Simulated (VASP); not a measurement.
**CaSb with PBEsol + D3: from relaxation to properties**

What structure does CaSb take at this level, and what are its properties? The steps: relaxing cell and atoms (PBEsol + D3), second relaxation, density, ELF and potential (PBEsol + D3), bands along the symmetry lines (PBEsol + D3), total and projected DOS (PBEsol + D3), bands along the symmetry lines (HSE06), band structure (PBEsol + D3 + SOC) and band structure (PBEsol + D3), changed input. The cell is invented: it takes the structure of a Materials Project entry for MgSb (space group 166 there), with some of its atoms replaced by other elements, volume scaled by an estimate. It may not be a known or stable phase.

Main program and level: VASP 6.6.1; PBEsol with D3; plane waves and PAW (Sb, Ca_sv), in the first sound run; inputs show where later runs differ.

### 1. The structure

Before any relaxation, the start is as follows. Symmetry: R3m, No. 160, trigonal system. That holds within 0.01 Å; VASP, at its tighter tolerance, finds 2 operations. The conventional cell has a = 4.049 Å, b = 4.049 Å, c = 12.715 Å, α = 90.00°, β = 90.00°, γ = 120.00°. Sb has 6 Ca at 3.14 to 3.17 Å nearest. Nearest to Ca lie 6 Sb at 3.14 to 3.17 Å. It derives from MgSb. it takes the structure of a Materials Project entry for MgSb (space group 166 there), with some of its atoms replaced by other elements, volume scaled by an estimate. Farther neighbours are not listed. That group holds within 0.01 Å; judged at 0.001 Å it is Cm (No. 8).

Structure file:

```xyz
2
Lattice="2.0247 1.1689 4.2384 -2.0247 1.1689 4.2384 0.0000 -2.3379 4.2384" Properties=species:S:1:pos:R:3 pbc="T T T"
Sb    0.0058   -0.0087    6.3566
Ca    0.0022   -0.0108   -0.0183
```

### 2. Relaxing cell and atoms (PBEsol + D3)

The start need not lie at this functional's minimum. ISIF = 3 frees volume, shape and positions, and EDIFFG sets the threshold on forces and stress at which the search stops. PBEsol restores the gradient expansion of exchange and is tuned for the cells of solids. A dispersion term adds the long-range attraction that semilocal functionals lack. D3 makes the C6 coefficients depend on coordination; zero damping switches the term off at short range.

INCAR

```
SYSTEM = CaSb
PREC = Accurate
ENCUT = 400
EDIFF = 1E-06
NELM = 100
ISMEAR = -1
SIGMA = 0.05
LREAL = .FALSE.
ALGO = Normal
GGA = PS
IVDW = 11
LORBIT = 11
LWAVE = .FALSE.
LCHARG = .FALSE.
IBRION = 2
NSW = 60
ISIF = 3
EDIFFG = -0.01
```

POSCAR

```
CaSb
1.0
    2.0246630000      1.1689400000      4.2383800000
   -2.0246630000      1.1689400000      4.2383800000
    0.0000000000     -2.3378790000      4.2383800000
Sb Ca
1 1
Direct
    0.5001110000      0.4972530000      0.5024110000
   -0.0024330000     -0.0035270000      0.0016400000
```

KPOINTS

```
Automatic mesh
0
Gamma
7 7 7
0 0 0
```

Potentials, in the order of the species: Sb and Ca_sv (PBE family, release 64).

On the command line:

```console
$ mpirun -np 1 vasp_std
```

Output:

```text
[banner, memory and clock lines left out]
running    1 mpi-ranks, on    1 nodes
 distrk:  each k-point on    1 cores,    1 groups
 distr:  one band on    1 cores,    1 groups

 POSCAR found type information on POSCAR SbCa
 POSCAR found :  2 types and       2 ions
|                                                                             |
|               ----> ADVICE to this user running VASP <----                  |
|                                                                             |
|     You enforced a specific xc type in the INCAR file but a different       |
|     [... a line on the potential file left out ...]
|     I HOPE YOU KNOW WHAT YOU ARE DOING!                                     |
|                                                                             |

 LDA part: xc-table for (Slater+PW92), standard interpolation
 POSCAR, INCAR and KPOINTS ok, starting setup
 FFT: planning ... GRIDC
 FFT: planning ... GRID_SOFT
 FFT: planning ... GRID
 WAVECAR not read
 entering main loop
       N       E                     dE             d eps       ncg     rms          rms(c)
DAV:   1     0.770321765721E+02    0.77032E+02   -0.56965E+03  2200   0.952E+02
DAV:   2    -0.509577528539E+01   -0.82128E+02   -0.80210E+02  2392   0.246E+02
DAV:   3    -0.800493549979E+01   -0.29092E+01   -0.28522E+01  3074   0.454E+01
DAV:   4    -0.823124600608E+01   -0.22631E+00   -0.22577E+00  3829   0.105E+01
DAV:   5    -0.823414217963E+01   -0.28962E-02   -0.28955E-02  2906   0.116E+00    0.379E+00
DAV:   6    -0.820166919738E+01    0.32473E-01   -0.25247E-02  2947   0.185E+00    0.231E+00
DAV:   7    -0.818856447925E+01    0.13105E-01   -0.42723E-02  2566   0.245E+00    0.127E-01
DAV:   8    -0.818831447574E+01    0.25000E-03   -0.38675E-03  3349   0.585E-01    0.582E-02
DAV:   9    -0.818836827315E+01   -0.53797E-04   -0.26241E-04  3060   0.163E-01    0.241E-02
DAV:  10    -0.818838330580E+01   -0.15033E-04   -0.24813E-05  2876   0.502E-02    0.711E-03
DAV:  11    -0.818838240395E+01    0.90185E-06   -0.30981E-06  2725   0.169E-02
   1 F= -.86107733E+01 E0= -.86053986E+01  d E =-.861077E+01
 curvature:   0.00 expect dE= 0.000E+00 dE for cont linesearch  0.000E+00
 trial: gam= 0.00000 g(F)=  0.831E-03 g(S)=  0.128E-01 ort = 0.000E+00 (trialstep = 0.100E+01)
 search vector abs. value=  0.136E-01
 bond charge predicted
       N       E                     dE             d eps       ncg     rms          rms(c)
DAV:   1    -0.823856379695E+01   -0.50180E-01   -0.18066E+00  2290   0.153E+01    0.129E+00
DAV:   2    -0.820233446344E+01    0.36229E-01   -0.12236E-01  2678   0.412E+00    0.744E-01
DAV:   3    -0.818900631367E+01    0.13328E-01   -0.85232E-02  4075   0.283E+00    0.296E-01
DAV:   4    -0.818838737816E+01    0.61894E-03   -0.39584E-03  2693   0.841E-01    0.139E-01
DAV:   5    -0.818875087834E+01   -0.36350E-03   -0.98078E-04  2944   0.319E-01    0.405E-02
DAV:   6    -0.818879360322E+01   -0.42725E-04   -0.63802E-05  3838   0.602E-02    0.262E-02
DAV:   7    -0.818881436859E+01   -0.20765E-04   -0.26855E-05  4234   0.273E-02    0.579E-03
DAV:   8    -0.818881432164E+01    0.46943E-07   -0.80461E-07  1830   0.103E-02
   2 F= -.86200662E+01 E0= -.86148332E+01  d E =-.929290E-02
[...]
3 F= -.86212636E+01 E0= -.86160918E+01  d E =-.104903E-01
[...]
4 F= -.86239602E+01 E0= -.86187849E+01  d E =-.269661E-02
[...]
5 F= -.86240715E+01 E0= -.86188951E+01  d E =-.280794E-02
[...]
6 F= -.86240706E+01 E0= -.86188940E+01  d E =-.280705E-02
 curvature:  -0.87 expect dE=-0.282E-04 dE for cont linesearch -0.912E-06
 ZBRENT: bracketing found
 ZBRENT: accuracy reached
 trial: gam= 0.04068 g(F)=  0.210E-04 g(S)=  0.113E-04 ort =-0.738E-04 (trialstep = 0.115E+01)
 search vector abs. value=  0.350E-04
 bond charge predicted
       N       E                     dE             d eps       ncg     rms          rms(c)
DAV:   1    -0.819205270986E+01    0.22206E-03   -0.45795E-03  2218   0.771E-01    0.527E-02
DAV:   2    -0.819199831680E+01    0.54393E-04   -0.20674E-04  2511   0.184E-01    0.289E-02
DAV:   3    -0.819197796207E+01    0.20355E-04   -0.11430E-04  4013   0.102E-01    0.105E-02
DAV:   4    -0.819197797046E+01   -0.83935E-08   -0.48024E-06  2734   0.287E-02
   7 F= -.86240903E+01 E0= -.86189184E+01  d E =-.196662E-04
 trial-energy change:   -0.000020  1 .order   -0.000022   -0.000034   -0.000010
 step:   1.6689(harm=  1.6689)  dis= 0.00100  next Energy=    -8.624095 (dE=-0.245E-04)
 reached required accuracy - stopping structural energy minimisation
```

It took 2.3 min on 1 MPI rank of Intel Xeon Platinum 8375C at 2.90GHz (Ice Lake), shared host; peak memory 0.23 GiB.

The logs omit lines about the potential files and the build; timing stands in the text.

OUTCAR, selected parts (step 2):

```text
ion  position               nearest neighbor table
   1  0.500  0.497  0.502-   2 3.14   2 3.14   2 3.15   2 3.16   2 3.17   2 3.17
   2  0.998  0.996  0.002-   1 3.14   1 3.14   1 3.15   1 3.16   1 3.17   1 3.17

  LATTYP: Found a trigonal (rhomboedric) cell.
 ALAT       =     4.8404076287
 COS(alpha) =     0.6500777043

 Subroutine GETGRP returns: Found  2 space group operations
 (whereof  1 operations were pure point group operations)

The static configuration has the point symmetry C_1 .
 The point group associated with its full space group is C_1h.

 Found    100 irreducible k-points:

   k-points           NKPTS =    100   k-points in BZ     NKDIM =    100   number of bands    NBANDS=     11

   dimension x,y,z NGX =    32 NGY =   32 NGZ =   32
   dimension x,y,z NGXF=    64 NGYF=   64 NGZF=   64

   ENCUT  =  400.0 eV  29.40 Ry    5.42 a.u.   7.89  7.89  7.89*2*pi/ulx,y,z

   NELECT =      15.0000    total number of electrons

 k-points in reciprocal lattice and weights: Automatic mesh
   0.00000000  0.00000000  0.00000000       0.003
   0.14285714 -0.00000000  0.00000000       0.006
  -0.00000000  0.14285714  0.00000000       0.012
   0.28571429 -0.00000000  0.00000000       0.006
  -0.00000000  0.28571429  0.00000000       0.012
   0.42857143  0.00000000  0.00000000       0.006
   0.00000000  0.42857143  0.00000000       0.012
   0.14285714  0.14285714  0.00000000       0.012
   0.00000000  0.14285714  0.14285714       0.006
[...]
-0.42857143  0.42857143  0.42857143       0.006
   0.42857143 -0.42857143  0.42857143       0.012

 Edisp (eV)   -0.43180

 average (electrostatic) potential at core
       1 -86.8168       2 -44.4657

 E-fermi :   4.8655

 k-point     1 :       0.0000    0.0000    0.0000
  band No.  band energies     occupation
    ...
      2     -16.8142      2.00000
      3     -16.7835      2.00000
      4     -16.7835      2.00000
      5      -4.9999      2.00000
      6       4.1242      2.00000
      7       5.5855      0.00000
      8       6.8339      0.00000
      9       6.8344      0.00000
     10       7.7951      0.00000
     11       7.7957      0.00000

 k-point     2 :       0.1429   -0.0000    0.0000
  band No.  band energies     occupation
    ...
      2     -16.8121      2.00000
      3     -16.8063      2.00000
      4     -16.7880      2.00000
      5      -4.7686      2.00000
      6       3.8440      2.00000
      7       5.1156      0.01336
      8       6.0140      0.00000
      9       6.0525      0.00000
     10       7.6422      0.00000
     11       8.0423      0.00000

 k-point     3 :      -0.0000    0.1429    0.0000
  band No.  band energies     occupation
    ...
      2     -16.8121      2.00000
      3     -16.8062      2.00000
      4     -16.7880      2.00000
      5      -4.7686      2.00000
      6       3.8441      2.00000
      7       5.1152      0.01348
      8       6.0140      0.00000
      9       6.0530      0.00000
     10       7.6421      0.00000
     11       8.0427      0.00000

 Edisp (eV)   -0.43211

  Total      -0.00117    -0.00079    -0.00166    -0.00034    -0.00012    -0.00020
  in kB      -0.03234    -0.02164    -0.04572    -0.00926    -0.00319    -0.00552
  external pressure =       -0.03 kB  Pullay stress =        0.00 kB

  energy-cutoff  :      400.00
  volume of cell :       58.17
      direct lattice vectors                 reciprocal lattice vectors
     1.976916904  1.141373780  4.296150959     0.252910856  0.146018158  0.077593865
    -1.977134946  1.141493906  4.296216652    -0.252899406  0.146002792  0.077585112
    -0.000004989 -2.282995463  4.296216648    -0.000007583 -0.292018717  0.077585146

 POSITION                                       TOTAL-FORCE (eV/Angst)
 -----------------------------------------------------------------------------------
      0.00406     -0.00943      6.43397        -0.001590     -0.000918      0.006527
      0.00342      2.27317      8.58316         0.001590      0.000918     -0.006527
 -----------------------------------------------------------------------------------
    total drift:                               -0.007734      0.013449      0.000006

  FREE ENERGIE OF THE ION-ELECTRON SYSTEM (eV)
  ---------------------------------------------------
  free  energy   TOTEN  =        -8.6240903027 eV

  energy  without entropy=       -8.6137464785  energy(sigma->0) =       -8.61891839

 reached required accuracy - stopping structural energy minimisation

 total charge
# of ion       s       p       d       tot
------------------------------------------
    1        1.158   1.317   0.011   2.486
    2        2.046   5.849   0.278   8.173
--------------------------------------------------
tot          3.204   7.166   0.289  10.659

[... 3 further parts left out ...]
```

CONTCAR:

```
CaSb
   1.00000000000000
     1.9769169039840588    1.1413737795593046    4.2961509588509523
    -1.9771349463327468    1.1414939060205722    4.2962166517770983
    -0.0000049886126030   -2.2829954626561149    4.2962166481497919
  Sb              Ca
     1     1
Direct
     0.4988865587707157    0.4967764425767130    0.5019344425786066
     0.9987914412292778    0.9969495574232893    0.0021165574213974
```

This run has no spin polarisation. Its electron count is odd, so without a moment it is a metal by construction. The k-mesh is coarse for a metal. The PAW data sets were made with PBE, which is usual practice but a small mismatch for other functionals. The run keeps the 2 symmetry operations of its start, so it cannot find a distortion of lower symmetry.

Step by step:

```tsv
step	energy less that of the first step (eV)	largest force (eV/Å)	pressure (GPa)	volume (Å³)
1	0.0000	0.0928	-0.92	60.19
2	-0.0093	0.0493	-0.07	58.70
3	-0.0105	0.0267	0.37	58.01
4	-0.0132	0.0073	0.05	58.18
5	-0.0133	0.0139	-0.02	58.22
6	-0.0133	0.0148	-0.03	58.22
7	-0.0133	0.0068	0.00	58.17
```

```tsv
cell as run	before	after	change
a (Å)	4.840	4.865	+0.5 %
b (Å)	4.840	4.865	+0.5 %
c (Å)	4.840	4.865	+0.5 %
α (°)	49.45	47.96	-3.0 %
β (°)	49.45	47.95	-3.0 %
γ (°)	49.45	47.95	-3.0 %
volume (Å³/atom)	30.09	29.09	-3.3 %
```

Final coordinates:

```xyz
2
Lattice="1.9769 1.1414 4.2962 -1.9771 1.1415 4.2962 0.0000 -2.2830 4.2962" Properties=species:S:1:pos:R:3 pbc="T T T"
Sb    0.0041   -0.0094    6.4340
Ca    0.0036   -0.0097   -0.0092
```

Numbers from this step:

| Quantity | Value |
| --- | --- |
| electrons | 15 |
| bands | 11 |
| irreducible k-points | 100 |
| symmetry operations | 2 |
| free energy (TOTEN) | -8.624 eV |
| energy at zero smearing | -8.619 eV |
| Fermi energy | 4.865 eV |
| pressure | -0.003323 GPa |
| metallic | yes |
| SCF cycles over all ionic steps | 46 |

It ends with a largest force of 0.007 eV/Å and a pressure of 0.00 GPa.

### 3. Second relaxation

A relaxation keeps the plane waves of the cell it began with, so it is repeated from the new cell, on a basis made for it.

INCAR is that of step 2.

POSCAR

```
CaSb
1.0
    1.9770779000      1.1414664600      4.2961947500
   -1.9770779000      1.1414664600      4.2961947500
    0.0000000000     -2.2829329200      4.2961947500
Sb Ca
1 1
Direct
    0.0000000000      0.0000000000      0.0000000000
    0.5000000000      0.5000000000      0.5000000000
```

KPOINTS is that of step 2.

The cell reached was symmetrised within 0.01 Å before this step, which raises the operations from 2 to 12, which the run then keeps.

On the command line:

```console
$ mpirun -np 1 vasp_std
```

Output:

```text
[banner, memory and clock lines left out]
running    1 mpi-ranks, on    1 nodes
 distrk:  each k-point on    1 cores,    1 groups
 distr:  one band on    1 cores,    1 groups

 POSCAR found type information on POSCAR SbCa
 POSCAR found :  2 types and       2 ions
 [... a notice as in an earlier step ...]

 LDA part: xc-table for (Slater+PW92), standard interpolation
 POSCAR, INCAR and KPOINTS ok, starting setup
 FFT: planning ... GRIDC
 FFT: planning ... GRID_SOFT
 FFT: planning ... GRID
 WAVECAR not read
 entering main loop
       N       E                     dE             d eps       ncg     rms          rms(c)
DAV:   1     0.796223881043E+02    0.79622E+02   -0.60525E+03   968   0.921E+02
DAV:   2    -0.357718787454E+01   -0.83200E+02   -0.81355E+02  1049   0.264E+02
DAV:   3    -0.815589281317E+01   -0.45787E+01   -0.45127E+01  1856   0.504E+01
DAV:   4    -0.824012158230E+01   -0.84229E-01   -0.83684E-01  1245   0.682E+00
DAV:   5    -0.824364112526E+01   -0.35195E-02   -0.35185E-02  1528   0.114E+00    0.382E+00
DAV:   6    -0.820698809415E+01    0.36653E-01   -0.25988E-02  1350   0.189E+00    0.233E+00
DAV:   7    -0.819188502639E+01    0.15103E-01   -0.42351E-02  1159   0.247E+00    0.129E-01
DAV:   8    -0.819155056621E+01    0.33446E-03   -0.37614E-03  1376   0.594E-01    0.550E-02
DAV:   9    -0.819162102730E+01   -0.70461E-04   -0.32181E-04  1396   0.156E-01    0.196E-02
DAV:  10    -0.819163185781E+01   -0.10831E-04   -0.22824E-05  1319   0.489E-02    0.598E-03
DAV:  11    -0.819163101433E+01    0.84348E-06   -0.30404E-06  1194   0.176E-02
   1 F= -.86237365E+01 E0= -.86185645E+01  d E =-.862374E+01
 curvature:   0.00 expect dE= 0.000E+00 dE for cont linesearch  0.000E+00
 trial: gam= 0.00000 g(F)=  0.154E-58 g(S)=  0.526E-06 ort = 0.000E+00 (trialstep = 0.100E+01)
 search vector abs. value=  0.526E-06
 reached required accuracy - stopping structural energy minimisation
```

It took 16 s on 1 MPI rank; peak memory 0.19 GiB.

From OUTCAR (step 3):

```text
  LATTYP: Found a trigonal (rhomboedric) cell.
 ALAT       =     4.8650870529
 COS(alpha) =     0.6697093128

 Subroutine GETGRP returns: Found 12 space group operations
 (whereof 12 operations were pure point group operations)

The static configuration has the point symmetry D_3d.

 Found     44 irreducible k-points:

   k-points           NKPTS =     44   k-points in BZ     NKDIM =     44   number of bands    NBANDS=     11

   ENCUT  =  400.0 eV  29.40 Ry    5.42 a.u.   7.93  7.93  7.93*2*pi/ulx,y,z

   NELECT =      15.0000    total number of electrons

 E-fermi :   4.8652

 k-point     1 :       0.0000    0.0000    0.0000
  band No.  band energies     occupation
    ...
      2     -16.8140      2.00000
      3     -16.7828      2.00000
      4     -16.7828      2.00000
      5      -5.0005      2.00000
      6       4.1237      2.00000
      7       5.5854      0.00000
      8       6.8336      0.00000
      9       6.8336      0.00000
     10       7.7958      0.00000
     11       7.7958      0.00000

 k-point     2 :       0.1429    0.0000    0.0000
  band No.  band energies     occupation
    ...
      2     -16.8119      2.00000
      3     -16.8056      2.00000
      4     -16.7873      2.00000
      5      -4.7692      2.00000
      6       3.8435      2.00000
      7       5.1148      0.01347
      8       6.0138      0.00000
      9       6.0524      0.00000
     10       7.6423      0.00000
     11       8.0429      0.00000

 Edisp (eV)   -0.43211

  Total       0.00041     0.00041    -0.00463     0.00000     0.00000    -0.00000
  in kB       0.01118     0.01118    -0.12761     0.00000     0.00000    -0.00000
  external pressure =       -0.04 kB  Pullay stress =        0.00 kB

  energy-cutoff  :      400.00
  volume of cell :       58.17
      direct lattice vectors                 reciprocal lattice vectors
     1.977077900  1.141466460  4.296194750     0.252898482  0.146011006  0.077588041
    -1.977077900  1.141466460  4.296194750    -0.252898482  0.146011006  0.077588041
     0.000000000 -2.282932920  4.296194750     0.000000000 -0.292022013  0.077588041

 POSITION                                       TOTAL-FORCE (eV/Angst)
 -----------------------------------------------------------------------------------
      0.00000      0.00000      0.00000         0.000000     -0.000000      0.000000
      0.00000      0.00000      6.44429         0.000000      0.000000     -0.000000
 -----------------------------------------------------------------------------------
    total drift:                               -0.000000      0.000000      0.000000

  FREE ENERGIE OF THE ION-ELECTRON SYSTEM (eV)
  ---------------------------------------------------
  free  energy   TOTEN  =        -8.6237365231 eV

  energy  without entropy=       -8.6133925611  energy(sigma->0) =       -8.61856454

[... 3 parts as in an earlier step ...]

[... 7 further parts left out ...]
```

CONTCAR:

```
CaSb
   1.00000000000000
     1.9770779000000001    1.1414664600000000    4.2961947499999997
    -1.9770779000000001    1.1414664600000000    4.2961947499999997
     0.0000000000000000   -2.2829329199999999    4.2961947499999997
  Sb              Ca
     1     1
Direct
     0.0000000000000000    0.0000000000000000    0.0000000000000000
     0.5000000000000000    0.5000000000000000    0.5000000000000000
```

The run keeps the 12 symmetry operations of its start, so it cannot find a distortion of lower symmetry.

Little changed from the start: no atom moved by 0.005 Å and no cell edge by 0.1 %.

Numbers from this step:

| Quantity | Value |
| --- | --- |
| irreducible k-points | 44 |
| symmetry operations | 12 |
| pressure | -0.003508 GPa |
| SCF cycles over all ionic steps | 11 |

It ends with forces that vanish by symmetry and a pressure of 0.00 GPa. The volume moved by under 0.01 %: the run met its threshold at the first step.

(Part 1 of 3 ends here.)

[Lines on the potential files, build, host, timing and source positions are cut from VASP's logs without a mark.]

[Logs are printed without paths, hosts, clocks, repeated set-up lines and the standing remarks that a program may print on its own settings, such as how far it seeks lower states.]

[Hosts, paths, dates, database ids (printed as entryN), source tags and the programs' standing remarks are cut or masked in the printed files.]

[A measured line is paired with the nearest computed mode of its activity, which favours agreement.]

[In band tables of VASP the shares of atoms and orbitals are scaled to a sum of 1 inside the atoms' spheres.]
